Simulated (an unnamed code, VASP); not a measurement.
# Cross-check of WS2 between VASP and the unnamed code, part 2 of 3

Wanted: the spread between two codes on one cell, functional and k mesh. The cell is taken from a series of runs on this material, whose earlier steps may have relaxed, scaled, displaced or heated it; both programs get it as it stands.

VASP 6.6.1 and the unnamed code.

So far: Starting point; the unnamed code: zone-centre phonons, PBEsol, pair 1.

**3. VASP: zone-centre phonons, PBEsol, pair 1**

Level of this step: PBEsol, no spin polarisation; plane waves and PAW (W, S) (VASP).

The same cell, functional, mesh and smearing now go to VASP, with its own data sets.

Lines of VASP's logs that name or quote its potential files are left out.

Input file INCAR:

```
SYSTEM = WS2
PREC = Accurate
ENCUT = 600
EDIFF = 1E-08
NELM = 120
ISMEAR = 1
SIGMA = 0.2
LREAL = .FALSE.
ALGO = Normal
GGA = PS
NBANDS = 15
LASPH = .TRUE.
LORBIT = 11
LWAVE = .FALSE.
LCHARG = .FALSE.
ISIF = 2
IBRION = 8
GGA_COMPAT = .FALSE.
NELMDL = -8
KPAR = 2
```

Input file POSCAR:

```
WS2
1.0
    3.2701149718      0.0000000000      0.0000000000
   -1.6350574859      2.7230794605      0.0000000000
    0.0000000000      0.0000000000     29.5040000000
W S
1 2
Direct
    0.0000000000      0.0000000000      0.3389370933
    0.3381159644      0.6762319287      0.3916432623
    0.6618840356      0.3237680713      0.2862309243
```

Input file KPOINTS:

```
Automatic mesh
0
Gamma
15 15 1
0 0 0
```

The projector-augmented-wave data sets are W and S (PBE family, release 64).

Launch:

```
$ mpirun -np 2 vasp_std
```

Numbers of over 12 decimals in the logs are rounded to 6 here.

What it wrote:

```text
[banner, memory and clock lines left out]
running    2 mpi-ranks, on    1 nodes
 distrk:  each k-point on    1 cores,    2 groups
 distr:  one band on    1 cores,    1 groups

 POSCAR found type information on POSCAR W S
 POSCAR found :  2 types and       3 ions
|                                                                             |
|               ----> ADVICE to this user running VASP <----                  |
|                                                                             |
|     You enforced a specific xc type in the INCAR file but a different       |
|     [... a line on the potential file left out ...]
|     I HOPE YOU KNOW WHAT YOU ARE DOING!                                     |
|                                                                             |

 LDA part: xc-table for (Slater+PW92), standard interpolation
 POSCAR, INCAR and KPOINTS ok, starting setup
 FFT: planning ... GRIDC
 FFT: planning ... GRID_SOFT
 FFT: planning ... GRID
 WAVECAR not read
 entering main loop
       N       E                     dE             d eps       ncg     rms          rms(c)
DAV:   1     0.145734451409E+03    0.14573E+03   -0.61375E+03  1920   0.949E+02
DAV:   2    -0.599132449899E+01   -0.15173E+03   -0.14076E+03  3381   0.166E+02
DAV:   3    -0.253991110609E+02   -0.19408E+02   -0.19134E+02  2739   0.749E+01
DAV:   4    -0.258433651932E+02   -0.44425E+00   -0.44177E+00  2573   0.140E+01
DAV:   5    -0.258545377803E+02   -0.11173E-01   -0.11150E-01  2793   0.212E+00
DAV:   6    -0.258549222591E+02   -0.38448E-03   -0.38433E-03  2642   0.396E-01
DAV:   7    -0.258549384287E+02   -0.16170E-04   -0.16169E-04  2868   0.750E-02
DAV:   8    -0.258549390664E+02   -0.63775E-06   -0.63750E-06  2665   0.149E-02    0.268E+01
DAV:   9    -0.246199821777E+02    0.12350E+01   -0.39333E+00  2936   0.142E+01    0.119E+01
DAV:  10    -0.245102388021E+02    0.10974E+00   -0.18409E+00  2449   0.104E+01    0.647E+00
DAV:  11    -0.243511921220E+02    0.15905E+00   -0.28326E-01  2414   0.456E+00    0.978E-01
DAV:  12    -0.243512868387E+02   -0.94717E-04   -0.50112E-02  2713   0.149E+00    0.408E-01
DAV:  13    -0.243493603566E+02    0.19265E-02   -0.71967E-03  2580   0.639E-01    0.202E-01
DAV:  14    -0.243492756397E+02    0.84717E-04   -0.80027E-04  2571   0.223E-01    0.726E-02
[...]
DAV:  24    -0.243494799816E+02   -0.46076E-05   -0.16601E-07  2457   0.110E-03    0.438E-04
DAV:  25    -0.243494810569E+02   -0.10753E-05   -0.10307E-08  2297   0.398E-04    0.160E-04
DAV:  26    -0.243494820931E+02   -0.10362E-05   -0.19200E-08  1987   0.458E-04    0.180E-04
DAV:  27    -0.243494823494E+02   -0.25632E-06   -0.27369E-09  2152   0.250E-04    0.101E-04
DAV:  28    -0.243494824057E+02   -0.56286E-07    0.39021E-10  2059   0.130E-04    0.966E-05
DAV:  29    -0.243494824228E+02   -0.17063E-07    0.76998E-10  1884   0.464E-05    0.496E-05
DAV:  30    -0.243494824406E+02   -0.17826E-07    0.73224E-10  1653   0.542E-05    0.223E-05
DAV:  31    -0.243494824443E+02   -0.36898E-08    0.82886E-10  1737   0.324E-05
   1 F= -.24349482E+02 E0= -.24349840E+02  d E =0.107137E-02
 Linear response reoptimize wavefunctions to high precision
DAV:   1    -0.243494824446E+02   -0.35698E-09    0.84777E-10  1807   0.129E-05
DAV:   2    -0.243494824446E+02   -0.18190E-11    0.85181E-10  1758   0.559E-06
 Linear response DOF=           6
 Linear response progress:
  Degree of freedom:   1/  6
       N       E                     dE             d eps       ncg     rms          rms(c)
RMM:   1    -0.112346722808E+00   -0.11235E+00   -0.98344E-02  3659   0.180E+00
RMM:   2    -0.109245239614E+00    0.31015E-02   -0.29831E-03  3099   0.380E-01    0.134E-01
RMM:   3    -0.108941706775E+00    0.30353E-03   -0.29163E-04  3134   0.901E-02    0.762E-02
RMM:   4    -0.108895594452E+00    0.46112E-04   -0.26059E-04  3088   0.960E-02    0.106E-02
RMM:   5    -0.108910763999E+00   -0.15170E-04   -0.81306E-06  3403   0.155E-02    0.324E-03
RMM:   6    -0.108918810017E+00   -0.80460E-05   -0.13532E-06  3343   0.332E-03    0.104E-03
RMM:   7    -0.108920116207E+00   -0.13062E-05   -0.42682E-07  3410   0.115E-03    0.422E-04
RMM:   8    -0.108920124041E+00   -0.78332E-08   -0.13306E-07  3438   0.708E-04    0.108E-04
RMM:   9    -0.108919946938E+00    0.17710E-06   -0.77521E-08  3415   0.227E-04    0.551E-05
RMM:  10    -0.108919793900E+00    0.15304E-06   -0.30397E-08  3463   0.853E-05    0.140E-05
RMM:  11    -0.108919799185E+00   -0.52847E-08   -0.18564E-08  3567   0.323E-05    0.557E-06
 first order change of Fermi-energy  -0.13450E-01
 force on displaced ion       1 direction 1 :  -7.707   0.000   0.000
 Linear response progress:
  Degree of freedom:   2/  6
       N       E                     dE             d eps       ncg     rms          rms(c)
RMM:   1    -0.112706296938E+00   -0.11271E+00   -0.98678E-02  3621   0.181E+00
RMM:   2    -0.109550161408E+00    0.31561E-02   -0.34824E-03  3091   0.381E-01    0.135E-01
RMM:   3    -0.109099194451E+00    0.45097E-03   -0.31299E-04  3127   0.950E-02    0.767E-02
RMM:   4    -0.108981948299E+00    0.11725E-03   -0.28887E-04  3100   0.102E-01    0.113E-02
RMM:   5    -0.108997965017E+00   -0.16017E-04   -0.55346E-06  3477   0.151E-02    0.612E-03
RMM:   6    -0.109011147918E+00   -0.13183E-04   -0.72216E-07  3319   0.491E-03    0.111E-03
[...]
RMM:  12    -0.109011552224E+00   -0.32066E-07   -0.16147E-08  3510   0.305E-05    0.502E-06
RMM:  13    -0.109011561641E+00   -0.94173E-08   -0.15776E-08  3488   0.296E-05    0.314E-06
 first order change of Fermi-energy   0.99277E-02
 force on displaced ion       1 direction 2 :   0.000 -10.131  -1.025
 Linear response progress:
  Degree of freedom:   3/  6
       N       E                     dE             d eps       ncg     rms          rms(c)
RMM:   1    -0.166591635850E+00   -0.16659E+00   -0.12318E-01  4171   0.202E+00
RMM:   2    -0.154890984396E+00    0.11701E-01   -0.71235E-03  3047   0.569E-01    0.208E-01
RMM:   3    -0.154089306398E+00    0.80168E-03   -0.65732E-04  3258   0.148E-01    0.120E-01
RMM:   4    -0.153948426033E+00    0.14088E-03   -0.57633E-04  3178   0.131E-01    0.345E-02
RMM:   5    -0.154034129800E+00   -0.85704E-04   -0.19185E-05  3342   0.254E-02    0.169E-02
RMM:   6    -0.154092350764E+00   -0.58221E-04   -0.80399E-06  3277   0.156E-02    0.657E-03
RMM:   7    -0.154074411187E+00    0.17940E-04   -0.45322E-07  3380   0.406E-03    0.223E-03
RMM:   8    -0.154076317862E+00   -0.19067E-05   -0.63931E-08  3366   0.112E-03    0.645E-04
RMM:   9    -0.154075471433E+00    0.84643E-06   -0.16826E-08  3429   0.506E-04    0.190E-04
RMM:  10    -0.154074990001E+00    0.48143E-06   -0.72382E-09  3434   0.191E-04    0.111E-04
RMM:  11    -0.154074764622E+00    0.22538E-06   -0.14005E-08  3412   0.314E-04    0.521E-05
RMM:  12    -0.154074764414E+00    0.20830E-09    0.10258E-08  3587   0.121E-04    0.399E-05
 first order change of Fermi-energy  -0.14026E-03
 force on displaced ion       1 direction 3 :   0.000  -1.025 -25.409
 Linear response progress:
  Degree of freedom:   4/  6
       N       E                     dE             d eps       ncg     rms          rms(c)
RMM:   1    -0.948169700350E-01   -0.94817E-01    0.10296E-02  8149   0.209E+00
RMM:   2    -0.942068565880E-01    0.61011E-03   -0.24345E-03  5544   0.387E-01    0.132E-01
RMM:   3    -0.944631983184E-01   -0.25634E-03   -0.18937E-04  5512   0.783E-02    0.737E-02
RMM:   4    -0.947926438110E-01   -0.32945E-03   -0.11178E-04  5701   0.545E-02    0.143E-02
RMM:   5    -0.947287647497E-01    0.63879E-04   -0.57464E-06  6033   0.136E-02    0.494E-03
RMM:   6    -0.947123003469E-01    0.16464E-04   -0.29888E-07  6136   0.347E-03    0.286E-03
RMM:   7    -0.947211275543E-01   -0.88272E-05   -0.57563E-08  6051   0.132E-03    0.967E-04
RMM:   8    -0.947225343155E-01   -0.14068E-05    0.45182E-08  6159   0.523E-04    0.307E-04
RMM:   9    -0.947220553106E-01    0.47900E-06   -0.16026E-09  6344   0.128E-04    0.185E-04
RMM:  10    -0.947215789875E-01    0.47632E-06    0.39041E-11  6065   0.866E-05    0.267E-05
RMM:  11    -0.947215487737E-01    0.30214E-07   -0.29508E-08  6517   0.366E-05    0.597E-06
RMM:  12    -0.947215215443E-01    0.27229E-07    0.40110E-08  6177   0.256E-05    0.321E-06
RMM:  13    -0.947215009032E-01    0.20641E-07    0.45976E-08  6333   0.218E-05    0.146E-06
RMM:  14    -0.947214979750E-01    0.29282E-08    0.34800E-08  5802   0.220E-05    0.782E-07
 first order change of Fermi-energy   0.72370E-02
 force on displaced ion       2 direction 1 :  -6.299   0.018  -0.016
 Linear response progress:
  Degree of freedom:   5/  6
       N       E                     dE             d eps       ncg     rms          rms(c)
RMM:   1    -0.937798329278E-01   -0.93780E-01    0.24603E-03  4584   0.208E+00
RMM:   2    -0.926905773106E-01    0.10893E-02   -0.24624E-03  3142   0.385E-01    0.126E-01
RMM:   3    -0.929444021117E-01   -0.25382E-03   -0.17588E-04  3128   0.750E-02    0.715E-02
RMM:   4    -0.932581013862E-01   -0.31370E-03   -0.92380E-05  3231   0.500E-02    0.143E-02
RMM:   5    -0.932295571977E-01    0.28544E-04   -0.55689E-06  3430   0.135E-02    0.852E-03
RMM:   6    -0.931848703329E-01    0.44687E-04   -0.23684E-06  3291   0.730E-03    0.248E-03
RMM:   7    -0.931854786683E-01   -0.60834E-06   -0.88587E-08  3502   0.141E-03    0.172E-03
RMM:   8    -0.931964820230E-01   -0.11003E-04   -0.11326E-07  3180   0.134E-03    0.504E-04
RMM:   9    -0.931961128554E-01    0.36917E-06   -0.26347E-08  3513   0.362E-04    0.200E-04
RMM:  10    -0.931956711098E-01    0.44175E-06    0.26899E-09  3580   0.937E-05    0.104E-04
RMM:  11    -0.931950523693E-01    0.61874E-06   -0.10480E-08  3433   0.111E-04    0.241E-05
RMM:  12    -0.931950502052E-01    0.21641E-08   -0.69770E-08  3627   0.531E-05    0.120E-05
 first order change of Fermi-energy  -0.31621E-01
 force on displaced ion       2 direction 2 :   0.000  -7.055  -0.300
 Linear response progress:
  Degree of freedom:   6/  6
       N       E                     dE             d eps       ncg     rms          rms(c)
RMM:   1    -0.159313911862E+00   -0.15931E+00    0.19632E-02  4618   0.217E+00
RMM:   2    -0.156220966658E+00    0.30929E-02   -0.35099E-03  3121   0.441E-01    0.343E-01
RMM:   3    -0.156220409063E+00    0.55760E-06   -0.44128E-04  3251   0.126E-01    0.243E-01
RMM:   4    -0.156449724193E+00   -0.22932E-03   -0.35845E-04  3208   0.899E-02    0.614E-02
RMM:   5    -0.156394106372E+00    0.55618E-04   -0.15119E-04  3200   0.605E-02    0.216E-02
RMM:   6    -0.156371663415E+00    0.22443E-04   -0.49886E-06  3342   0.138E-02    0.535E-03
RMM:   7    -0.156366463009E+00    0.52004E-05   -0.26619E-07  3470   0.299E-03    0.311E-03
RMM:   8    -0.156368391568E+00   -0.19286E-05   -0.33413E-09  3428   0.818E-04    0.168E-03
RMM:   9    -0.156371320118E+00   -0.29285E-05    0.27460E-08  3404   0.646E-04    0.235E-04
RMM:  10    -0.156371088460E+00    0.23166E-06    0.38454E-08  3528   0.208E-04    0.170E-04
RMM:  11    -0.156371176435E+00   -0.87976E-07   -0.72456E-08  3510   0.157E-04    0.351E-05
RMM:  12    -0.156371413499E+00   -0.23706E-06   -0.68777E-08  3548   0.696E-05    0.190E-05
RMM:  13    -0.156371984111E+00   -0.57061E-06    0.10834E-07  3660   0.131E-04    0.193E-05
RMM:  14    -0.156372111527E+00   -0.12742E-06    0.84713E-08  3756   0.640E-05    0.101E-05
RMM:  15    -0.156372273519E+00   -0.16199E-06    0.97361E-08  3731   0.635E-05    0.893E-06
RMM:  16    -0.156372264695E+00    0.88243E-08    0.13554E-07  3725   0.459E-05    0.339E-06
RMM:  17    -0.156372248311E+00    0.16383E-07    0.58891E-08  3590   0.354E-05    0.111E-06
RMM:  18    -0.156372242243E+00    0.60682E-08    0.53137E-08  3331   0.333E-05    0.110E-06
 first order change of Fermi-energy  -0.37025E+00
 force on displaced ion       2 direction 3 :   0.000  -0.331 -14.568
 Linear response finished
```

OUTCAR, selected parts (step 3):

```text
ion  position               nearest neighbor table
   1  0.000  0.000  0.339-   3 2.41   2 2.41   3 2.42   2 2.42   3 2.42   2 2.42
   2  0.338  0.676  0.392-   1 2.41   1 2.42   1 2.42
   3  0.662  0.324  0.286-   1 2.41   1 2.42   1 2.42

  LATTYP: Found a base centered orthorhombic cell.
 ALAT       =     3.2701149718
 B/A-ratio  =     1.6654334688
 C/A-ratio  =     9.0223127488

 Subroutine GETGRP returns: Found  4 space group operations
 (whereof  2 operations were pure point group operations)

The static configuration has the point symmetry C_1h.
 The point group associated with its full space group is C_2h.

 Found     64 irreducible k-points:

   k-points           NKPTS =     64   k-points in BZ     NKDIM =     64   number of bands    NBANDS=     15

   dimension x,y,z NGX =    28 NGY =   28 NGZ =  240
   dimension x,y,z NGXF=    56 NGYF=   56 NGZF=  480

   ENCUT  =  600.0 eV  44.10 Ry    6.64 a.u.   6.53  6.34 58.93*2*pi/ulx,y,z

   NELECT =      18.0000    total number of electrons

 k-points in reciprocal lattice and weights: Automatic mesh
   0.00000000  0.00000000  0.00000000       0.004
   0.06666667  0.00000000  0.00000000       0.018
   0.13333333  0.00000000  0.00000000       0.018
   0.20000000  0.00000000  0.00000000       0.018
   0.26666667  0.00000000  0.00000000       0.018
   0.33333333 -0.00000000  0.00000000       0.018
   0.40000000 -0.00000000  0.00000000       0.018
   0.46666667  0.00000000  0.00000000       0.018
   0.00000000  0.06666667  0.00000000       0.009
[...]
0.00000000  0.46666667  0.00000000       0.009
   0.06666667  0.46666667  0.00000000       0.009

 average (electrostatic) potential at core
       1 -48.9043       2 -94.8432       3 -94.8432

  Total       -2.2658425      0.0240350     -0.0769525      0.0000000     -0.0083121      0.0000000
  in kB      -13.8177095      0.1465717     -0.4692769      0.0000000     -0.0506893      0.0000000
  external PRESSURE =      -4.7134716 kB  Pullay stress =       0.0000000 kB

  energy-cutoff  :      600.00
  volume of cell :      262.73
      direct lattice vectors                 reciprocal lattice vectors
     3.270114972  0.000000000  0.000000000     0.305799646  0.183615648  0.000000000
    -1.635057486  2.723079461  0.000000000     0.000000000  0.367231296  0.000000000
     0.000000000  0.000000000 29.504000000     0.000000000  0.000000000  0.033893709

 POSITION                                       TOTAL-FORCE (eV/Angst)
 -----------------------------------------------------------------------------------
      0.00000      0.00000     10.00000         0.000000      0.000000      0.000000
      0.00000      1.84143     11.55504         0.000000     -0.002666     -0.022171
      1.63506      0.88165      8.44496         0.000000      0.002666      0.022171
 -----------------------------------------------------------------------------------
    total drift:                               -0.000000      0.000000      0.000013

 Eigenvectors and eigenvalues of the dynamical matrix
 ----------------------------------------------------

   1 f  =   11.446799 THz    71.922360 2PiTHz  381.824118 cm-1    47.340136 meV
             X         Y         Z           dx          dy          dz
      0.000000  0.000000 10.000000     0.000000   -0.033894   -0.507275
      0.000000  1.841433 11.555043     0.000000    0.039993    0.607587
      1.635057  0.881646  8.444957    -0.000000    0.039993    0.607587

   2 f  =   11.188036 THz    70.296501 2PiTHz  373.192695 cm-1    46.269976 meV
             X         Y         Z           dx          dy          dz
      0.000000  0.000000 10.000000     0.000000    0.000000   -0.000000
      0.000000  1.841433 11.555043     0.000000    0.012050    0.707004
      1.635057  0.881646  8.444957    -0.000000   -0.012050   -0.707004

   3 f  =    8.297522 THz    52.134871 2PiTHz  276.775557 cm-1    34.315780 meV
             X         Y         Z           dx          dy          dz
      0.000000  0.000000 10.000000    -0.000000    0.000000   -0.000000
      0.000000  1.841433 11.555043    -0.000000   -0.707004    0.012050
      1.635057  0.881646  8.444957     0.000000    0.707004   -0.012050

   4 f  =    8.168411 THz    51.323637 2PiTHz  272.468847 cm-1    33.781816 meV
             X         Y         Z           dx          dy          dz
      0.000000  0.000000 10.000000    -0.000000    0.000000   -0.000000
      0.000000  1.841433 11.555043    -0.707107    0.000000    0.000000
      1.635057  0.881646  8.444957     0.707107   -0.000000    0.000000

   5 f  =    7.197711 THz    45.224553 2PiTHz  240.089803 cm-1    29.767328 meV
             X         Y         Z           dx          dy          dz
      0.000000  0.000000 10.000000     0.000000    0.507011   -0.033872
      0.000000  1.841433 11.555043    -0.000000   -0.607698    0.040002
      1.635057  0.881646  8.444957     0.000000   -0.607698    0.040002

   6 f  =    6.288654 THz    39.512777 2PiTHz  209.766913 cm-1    26.007771 meV
             X         Y         Z           dx          dy          dz
      0.000000  0.000000 10.000000     0.508993   -0.000000    0.000000
      0.000000  1.841433 11.555043    -0.608657    0.000000   -0.000000
      1.635057  0.881646  8.444957    -0.608657    0.000000   -0.000000

   7 f/i=    0.003288 THz     0.020660 2PiTHz    0.109680 cm-1     0.013599 meV
             X         Y         Z           dx          dy          dz
      0.000000  0.000000 10.000000     0.860771   -0.000000    0.000000
      0.000000  1.841433 11.555043     0.359912   -0.000000    0.000000
      1.635057  0.881646  8.444957     0.359912   -0.000000    0.000000

   8 f/i=    0.003568 THz     0.022417 2PiTHz    0.119009 cm-1     0.014755 meV
             X         Y         Z           dx          dy          dz
      0.000000  0.000000 10.000000     0.000000   -0.007461   -0.861086
      0.000000  1.841433 11.555043     0.000000   -0.002778   -0.359486
      1.635057  0.881646  8.444957     0.000000   -0.002778   -0.359486

   9 f/i=    0.005991 THz     0.037646 2PiTHz    0.199854 cm-1     0.024779 meV
             X         Y         Z           dx          dy          dz
      0.000000  0.000000 10.000000    -0.000000   -0.861241    0.007483
      0.000000  1.841433 11.555043    -0.000000   -0.359300    0.002752
      1.635057  0.881646  8.444957    -0.000000   -0.359300    0.002752

 ELASTIC MODULI CONTR FROM IONIC RELAXATION (kBar)
 Direction    XX          YY          ZZ          XY          YZ          ZX
 --------------------------------------------------------------------------------
 XX        -202.8970   -115.1187   -280.6007      0.0000    102.1315     -0.0000
 YY        -115.1187   -218.3763   -280.4484     -0.0000   -125.7421      0.0000
 ZZ        -280.6007   -280.4484   -484.1013      0.0000     -4.2588     -0.0000
 XY           0.0000     -0.0000      0.0000    -53.5297     -0.0000    111.0094
 YZ         102.1315   -125.7421     -4.2588     -0.0000   -271.8553      0.0000
 ZX          -0.0000      0.0000     -0.0000    111.0094      0.0000   -230.2104
 --------------------------------------------------------------------------------
```

**4. Comparison**

Known differences besides the potentials themselves: the unnamed code cuts the interaction across the vacuum, VASP repeats the sheet without a dipole correction; the data sets hold 26 valence electrons in the unnamed code (on its PAW soft_1 files) and 18 in VASP; the cutoff is 420 eV in the unnamed code and 600 eV in VASP; the unnamed code makes its cores anew for this functional, VASP keeps those of its PBE data sets. Total energies have different zeros and are not compared.

Both answers:

| quantity | unnamed code | VASP | difference |
| --- | --- | --- | --- |
| optical mode 1 (cm⁻¹) | 207.6 | 209.8 | -1.03 % |
| optical mode 2 (cm⁻¹) | 239.0 | 240.1 | -0.46 % |
| optical mode 3 (cm⁻¹) | 270.5 | 272.5 | -0.72 % |
| optical mode 4 (cm⁻¹) | 275.1 | 276.8 | -0.60 % |
| optical mode 5 (cm⁻¹) | 368.8 | 373.2 | -1.18 % |
| optical mode 6 (cm⁻¹) | 379.8 | 381.8 | -0.54 % |

Modes are paired by rising frequency, not by their patterns, so a pair may set unlike modes beside each other; they are those without the splitting of longitudinal modes. Where the cell holds vacuum, a pressure given here is an average over it and none of the material.

[end of part 2 of 3]

[Lines on the potential files, build, host, timing and source positions are cut from VASP's logs without a mark.]

[Logs are printed without paths, hosts, clocks, repeated set-up lines and the standing remarks that a program may print on its own settings, such as how far it seeks lower states.]

[Hosts, paths, dates, database ids (printed as entryN), source tags and the programs' standing remarks are cut or masked in the printed files.]

[VASP runs that did not converge can be left out without a line of their own.]
